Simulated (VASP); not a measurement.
Level of theory: PBE GGA, VASP's PBE PAW potentials (set 64) (plane waves; VASP).

A VASP calculation is set up with these files.

**INCAR**
```
SYSTEM=Na2S
PREC=Accurate; ENCUT=300; LREAL=.FALSE.
LASPH=.TRUE.
EDIFF=1E-6; NELM=100; ALGO=Normal
ISMEAR=0; SIGMA=0.01
GGA=PE
ISIF=2
LWAVE=.FALSE.; LCHARG=.FALSE.
```

File KPOINTS:
```
kpoints
0
gamma
 5 5 5
```

POSCAR:
```
Na2S
1
    0.0000000000     3.2491550000     3.2491550000
    3.2491550000     0.0000000000     3.2491550000
    3.2491550000     3.2491550000     0.0000000000
Na S
2 1
Direct
  0.2500000000   0.2500000000   0.2500000000
  0.7500000000   0.7500000000   0.7500000000
  0.0000000000   0.0000000000   0.0000000000
```

POTCAR, in this order: Na_pv S (PBE.64 set). Program: vasp_std.

Output

### OSZICAR
```
       N       E                     dE             d eps       ncg     rms          rms(c)
DAV:   1     0.125591411244E+03    0.12559E+03   -0.82381E+03   288   0.103E+03
DAV:   2    -0.186802894513E+01   -0.12746E+03   -0.12606E+03   322   0.320E+02
DAV:   3    -0.106943171098E+02   -0.88263E+01   -0.88030E+01   346   0.854E+01
DAV:   4    -0.108112996350E+02   -0.11698E+00   -0.11694E+00   352   0.114E+01
DAV:   5    -0.108139396758E+02   -0.26400E-02   -0.26400E-02   342   0.149E+00    0.376E+00
DAV:   6    -0.100116467264E+02    0.80229E+00   -0.17450E+00   308   0.657E+00    0.304E+00
DAV:   7    -0.995767597834E+01    0.53971E-01   -0.24395E-01   310   0.251E+00    0.199E+00
DAV:   8    -0.996640781770E+01   -0.87318E-02   -0.17837E-02   286   0.127E+00    0.574E-01
DAV:   9    -0.996637996150E+01    0.27856E-04   -0.10772E-03   370   0.272E-01    0.328E-01
DAV:  10    -0.996799058968E+01   -0.16106E-02   -0.24571E-03   280   0.303E-01    0.872E-02
DAV:  11    -0.996803343600E+01   -0.42846E-04   -0.12035E-04   328   0.110E-01    0.319E-02
DAV:  12    -0.996804980744E+01   -0.16371E-04   -0.63099E-05   286   0.401E-02    0.249E-02
DAV:  13    -0.996804800661E+01    0.18008E-05   -0.67943E-06   340   0.121E-02    0.264E-03
DAV:  14    -0.996804800516E+01    0.14541E-08   -0.34323E-07   206   0.391E-03
   1 F= -.99680480E+01 E0= -.99680480E+01  d E =-.103255E-46
```

OUTCAR:
```
------------------------ aborting loop because EDIFF is reached ----------------------------------------
  FORCE on cell =-STRESS in cart. coord.  units (eV):
  Direction    XX          YY          ZZ          XY          YZ          ZX
  --------------------------------------------------------------------------------------
  Total        0.3831230      0.3831230      0.3831230     -0.0000000      0.0000000      0.0000000
  in kB        8.9476197      8.9476197      8.9476197     -0.0000000      0.0000000      0.0000000
  external PRESSURE =       8.9476197 kB  Pullay stress =       0.0000000 kB
  volume of cell :       68.60
      direct lattice vectors                 reciprocal lattice vectors
     0.000000000  3.249155000  3.249155000    -0.153886164  0.153886164  0.153886164
     3.249155000  0.000000000  3.249155000     0.153886164 -0.153886164  0.153886164
     3.249155000  3.249155000  0.000000000     0.153886164  0.153886164 -0.153886164
 POSITION                                       TOTAL-FORCE (eV/Angst)
 -----------------------------------------------------------------------------------
      1.62458      1.62458      1.62458         0.000000      0.000000     -0.000000
      4.87373      4.87373      4.87373        -0.000000     -0.000000      0.000000
      0.00000      0.00000      0.00000        -0.000000     -0.000000      0.000000
 -----------------------------------------------------------------------------------
    total drift:                                0.000000      0.000000      0.000000
  FREE ENERGIE OF THE ION-ELECTRON SYSTEM (eV)
  ---------------------------------------------------
  free  energy   TOTEN  =        -9.9680480052 eV

  energy  without entropy=       -9.9680480052  energy(sigma->0) =       -9.96804801
```
(Selected blocks of OUTCAR.)

At this cut-off the stress carries a Pulay error, which pulls relaxed volumes low.

The structure comes from a computed database's Na2S entry; how it stands against other phases isn't given here. The cell was not relaxed at this level.
